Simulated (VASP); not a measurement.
# NiCl (I4/mmm) in VASP: single point with PBEsol

Aim: the single point of NiCl with PBEsol.

Program: VASP 6.6.1. These are calculated values, not measurements. Logs are shortened: lines on timing, memory, paths and dates and some standing lists are left out, and cuts for length are marked.

## Step 1: Starting point

It takes space group I4/mmm (No. 139, tetragonal). The conventional cell has a = 4.032 Å, b = 4.032 Å, c = 9.823 Å, α = 90.00°, β = 90.00°, γ = 90.00°. Ni (site symmetry 4mm) is surrounded by 1 Cl at 2.27 Å and 1 Ni at 2.28 Å. Around Cl (site symmetry 4mm) lie 1 Ni at 2.27 Å.

The cell was built by a generator and needn't be a form met in nature.

## Step 2: Single point, PBEsol

File INCAR:

```
  ALGO = Fast
  EDIFF = 1E-6
  ENCUT = 520
  GGA = PS
  ISIF = 2
  ISMEAR = -1
  LASPH = T
  LCHARG = F
  LREAL = F
  LWAVE = F
  NBANDS = 25
  NELM = 100
  PREC = Accurate
  SIGMA = 0.1
```

File KPOINTS:

```
k-points
0
Gamma
  9 9 9
```

File POSCAR:

```
NiCl
1.0
    0.0000000000      4.0320399300      0.0000000000
    4.0320399300      0.0000000000      0.0000000000
    2.0160199700      2.0160199700     -4.9117421900
Ni Cl
2 2
Direct
    0.1160000000      0.1160000000      0.7680000000
    0.8840000000      0.8840000000      0.2320000000
    0.3470000000      0.3470000000      0.3060000000
    0.6530000000      0.6530000000      0.6940000000
```

Potentials or basis: VASP PAW PBE potentials, release 64 (Ni, Cl).

Launch:

```sh
> cat potpaw_PBE.64/Ni/POTCAR potpaw_PBE.64/Cl/POTCAR > POTCAR
> mpirun -np 1 vasp_std > vasp.out
```

OUTCAR:

```text
EDIFF = 1E-6
   ENCUT = 520
   GGA = PS
   ISIF = 2
   ISMEAR = -1
   LASPH = T
   LREAL = F
   NELM = 100
   PREC = Accurate

 ion  position               nearest neighbor table
   1  0.116  0.116  0.768-   3 2.27   2 2.28   4 2.87   4 2.87   4 2.87   4 2.87
   2  0.884  0.884  0.232-   4 2.27   1 2.28   3 2.87   3 2.87   3 2.87   3 2.87
   3  0.347  0.347  0.306-   1 2.27   2 2.87   2 2.87   2 2.87   2 2.87
   4  0.653  0.653  0.694-   2 2.27   1 2.87   1 2.87   1 2.87   1 2.87

  LATTYP: Found a body centered tetragonal cell.
 ALAT       =     4.0320399300
 C/A-ratio  =     2.4363559267

  Lattice vectors:

 A1 = (  -2.0160199700,   2.0160199600,   4.9117421900)
 A2 = (   2.0160199600,  -2.0160199700,   4.9117421900)
 A3 = (   2.0160199700,   2.0160199700,  -4.9117421900)

Analysis of symmetry for initial positions (statically):
=====================================================================
 Subroutine PRICEL returns:
 Original cell was already a primitive cell.

 Routine SETGRP: Setting up the symmetry group for a
 body centered tetragonal supercell.

 Subroutine GETGRP returns: Found 16 space group operations
 (whereof 16 operations were pure point group operations)
 out of a pool of 16 trial point group operations.

The static configuration has the point symmetry D_4h.

Analysis of symmetry for dynamics (positions and initial velocities):
=====================================================================
 Subroutine PRICEL returns:
 Original cell was already a primitive cell.

 Routine SETGRP: Setting up the symmetry group for a
 body centered tetragonal supercell.

 Subroutine GETGRP returns: Found 16 space group operations
 (whereof 16 operations were pure point group operations)
 out of a pool of 16 trial point group operations.

The dynamic configuration has the point symmetry D_4h.

 Subroutine INISYM returns: Found 16 space group operations
 (whereof 16 operations are pure point group operations),
 and found     1 'primitive' translations

----------------------------------------------------------------------------------------

                                     Primitive cell

  volume of cell :      79.8519

  direct lattice vectors                    reciprocal lattice vectors
     0.000000000  4.032039930  0.000000000     0.000000000  0.248013417  0.101796874
     4.032039930  0.000000000  0.000000000     0.248013417  0.000000000  0.101796874
[... 89 lines left out ...]
   EDIFF  = 0.1E-05   stopping-criterion for ELM
   LREAL  =      F    real-space projection
   EDIFFG = 0.1E-04   stopping-criterion for IOM
   NSW    =      0    number of steps for IOM
   IBRION =     -1    ionic relax: 0-MD 1-quasi-New 2-CG
   NFREE  =      0    steps in history (QN), initial steepest desc. (CG)
   ISIF   =      2    stress and relaxation
   ISYM   =      2    0-nonsym 1-usesym 2-fastsym
   POTIM  = 0.5000    time-step for ionic-motion
   TEBEG  =    0.0;   TEEND  =   0.0 temperature during run
   PSTRESS=    0.0 pullay stress
   NELECT =      34.0000    total number of electrons
   NUPDOWN=      -1.0000    fix difference up-down
   EMIN   =  10.00;   EMAX   =-10.00  energy-range for DOS
   EFERMI =   0.00;   METHOD = LEGACY
   ISMEAR =    -1;   SIGMA  =   0.10  broadening in eV -4-tet -1-fermi 0-gaus
   EFERMI_NEDOS =   21; number of points for ismear=-14 and -15
   IALGO  =     68    algorithm
   IMIX   =      4    mixing-type and parameters
     AMIX     =   0.40;   BMIX     =  1.00
     AMIX_MAG =   1.60;   BMIX_MAG =  1.00
  volume/ion in A,a.u.               =      19.96       134.72
  Fermi-wavevector in a.u.,A,eV,Ry     =   1.231609  2.327403 20.638132  1.516860
  Thomas-Fermi vector in A             =   2.366411
   LORBIT       =      0    0 simple, 1 ext, 2 COOP (PROOUT), +10 PAW based schemes
   GGA     = PS    functional components
   LHFCALC =     F    Hartree Fock is set to
   AEXX    =    0.0000 exact exchange contribution
   IVDW    =     0    specifies the selected vdW correction
   LEPSILON=     F    determine dielectric tensor
   LRPA    =     F    only Hartree local field effects (RPA)
 non-spin polarized calculation
 RMM-DIIS sequential band-by-band and
  energy-cutoff  :      520.00
  volume of cell :       79.85
 maximum number of plane-waves:      2171
 NGX is ok and might be reduce to    30
   NGX = 15   NGY = 15   NGZ = 21

 number of electron      33.9999975 magnetization

 Free energy of the ion-electron system (eV)
  ---------------------------------------------------
  ext. energy  EPLUGINS =         0.00000000
  ---------------------------------------------------
  free energy    TOTEN  =       -14.36048290 eV

  energy without entropy =      -14.08588762  energy(sigma->0) =      -14.22318526

 E-fermi :   3.5833     XC(G=0):  -9.8875

 val. band max:        3.5830969708   @ k =  -0.1111   0.1111   0.0000
 cond. band min:       3.5833364838   @ k =  -0.1111  -0.2222   0.1111
 fundamental gap:      0.0002395129
 Fermi energy:         3.5833264044

 k-point     1 :       0.0000    0.0000    0.0000
  band No.  band energies     occupation
      1     -12.5605      2.00000
      2     -11.4419      2.00000
      3      -1.9866      2.00000
      4      -0.4174      2.00000
      5      -0.4174      2.00000
      6       0.1596      2.00000
[... 661 lines left out ...]
     24      11.8370      0.00000
     25      12.2724      0.00000

 [... further k-points ...]

------------------------ aborting loop because EDIFF is reached ----------------------------------------

  FORCE on cell =-STRESS in cart. coord.  units (eV):
  Direction    XX          YY          ZZ          XY          YZ          ZX
  --------------------------------------------------------------------------------------
  -------------------------------------------------------------------------------------
  Total       -6.0914501     -6.0914501     -0.9903050      0.0000000      0.0000000      0.0000000
  in kB     -122.2210634   -122.2210634    -19.8698385      0.0000000      0.0000000      0.0000000
  external PRESSURE =     -88.1039884 kB  Pullay stress =       0.0000000 kB

 VOLUME and BASIS-vectors are now :
 -----------------------------------------------------------------------------
  energy-cutoff  :      520.00
  volume of cell :       79.85
      direct lattice vectors                 reciprocal lattice vectors
     0.000000000  4.032039930  0.000000000     0.000000000  0.248013417  0.101796874
     4.032039930  0.000000000  0.000000000     0.248013417  0.000000000  0.101796874
     2.016019970  2.016019970 -4.911742190     0.000000000  0.000000000 -0.203593748

 POSITION                                       TOTAL-FORCE (eV/Angst)
 -----------------------------------------------------------------------------------
      2.01602      2.01602     -3.77222        -0.000000     -0.000000      0.704846
      4.03204      4.03204     -1.13952         0.000000      0.000000     -0.704846
      2.01602      2.01602     -1.50299         0.000000      0.000000     -0.134011
      4.03204      4.03204     -3.40875        -0.000000     -0.000000      0.134011
 -----------------------------------------------------------------------------------
    total drift:                                0.000000      0.000000     -0.000000

  FREE ENERGIE OF THE ION-ELECTRON SYSTEM (eV)
  ---------------------------------------------------
  free  energy   TOTEN  =       -14.3604829011 eV

  energy  without entropy=      -14.0858876227  energy(sigma->0) =      -14.22318526
```

OSZICAR:

```text
N       E                     dE             d eps       ncg     rms          rms(c)
DAV:   1     0.248369426501E+03    0.24837E+03   -0.15158E+04  3750   0.145E+03
DAV:   2     0.135162306550E+02   -0.23485E+03   -0.22030E+03  3857   0.311E+02
DAV:   3    -0.147974185707E+02   -0.28314E+02   -0.27078E+02  4713   0.115E+02
DAV:   4    -0.157235454342E+02   -0.92613E+00   -0.92239E+00  4450   0.218E+01
DAV:   5    -0.157488362545E+02   -0.25291E-01   -0.25280E-01  5108   0.377E+00    0.147E+01
RMM:   6    -0.179672346099E+02   -0.22184E+01   -0.23019E+01  4119   0.481E+01    0.203E+01
RMM:   7    -0.143969227890E+02    0.35703E+01   -0.80764E+00  3781   0.281E+01    0.372E+00
RMM:   8    -0.143608112304E+02    0.36112E-01   -0.18191E-01  3972   0.352E+00    0.173E+00
RMM:   9    -0.143610456342E+02   -0.23440E-03   -0.44352E-02  4182   0.119E+00    0.546E-01
RMM:  10    -0.143605038915E+02    0.54174E-03   -0.75609E-03  4977   0.662E-01    0.205E-01
RMM:  11    -0.143604518679E+02    0.52024E-04   -0.20548E-03  4905   0.272E-01    0.937E-02
RMM:  12    -0.143604786745E+02   -0.26807E-04   -0.38097E-04  5220   0.120E-01    0.488E-02
RMM:  13    -0.143604817190E+02   -0.30445E-05   -0.42550E-05  4939   0.431E-02    0.142E-02
RMM:  14    -0.143604828674E+02   -0.11484E-05   -0.71939E-06  4124   0.175E-02    0.236E-03
RMM:  15    -0.143604829011E+02   -0.33710E-07   -0.99191E-07  2783   0.829E-03
   1 F= -.14360483E+02 E0= -.14223185E+02  d E =-.274595E+00
```

It took 2.9 min on 1 thread of Intel Xeon Platinum 8259CL at 2.50GHz (Skylake/Cascade Lake), shared host; peak memory 0.27 GiB.

What came out:

```yaml
Free_energy: -14.3605 eV
Pressure: -8.8 GPa
Largest_force: 0.705 eV/Å
Band_gap_on_the_k_mesh: none (metal or under the smearing width)
```

Forces on the atoms (eV/Å):
```
Ni   0.000  0.000  0.705
Ni   0.000  0.000 -0.705
Cl   0.000  0.000 -0.134
Cl   0.000  0.000  0.134
```

Caveat: the PAW data sets were made with another functional, which shifts forces and pressure a little; the run has no spin polarisation; semilocal functionals often make such compounds metallic where correlation or magnetic order opens a gap, which also shifts bond lengths. Spin polarisation is off, so any magnetic state and its effect on volume and gap are missing.
